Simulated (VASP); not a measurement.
Input:

```yaml
crystal:
  lattice:
    - [-2.18325, 2.18325, 5.48400]
    - [2.18325, -2.18325, 5.48400]
    - [2.18325, 2.18325, -5.48400]
  atoms:
    - { symbol: La, position: [0.00000, 0.00000, 0.00000] }
    - { symbol: Ag, position: [0.75000, 0.25000, 0.50000] }
    - { symbol: Ag, position: [0.25000, 0.75000, 0.50000] }
    - { symbol: Ge, position: [0.38814, 0.38814, 0.00000] }
    - { symbol: Ge, position: [0.61186, 0.61186, 0.00000] }
```

Calculation: revPBE GGA, VASP's PBE PAW potentials (set 64) (plane waves; VASP). Run with 400 eV cut-off, 9×9×9 Γ-centred mesh, first-order Methfessel-Paxton smearing of 0.10 eV, potentials La Ag Ge_d.

Problem. Estimate the energy per atom (σ→0), pressure.

Solution. 
| Quantity | Value |
|---|---|
| energy per atom (σ→0) | -3.984 eV/atom |
| pressure | 3.02 GPa |

The absolute energy has meaning only against runs of the same code, potentials and settings.

The structure comes from a computed database's Ag2LaGe2 entry (I4/mmm); how it stands against other phases isn't given here. The cell was not relaxed at this level. The run is one of a series of settings (GGA = RE against the base run), some of them coarse on purpose. The electron count is odd and the run is not spin-polarised, which forces a metal.
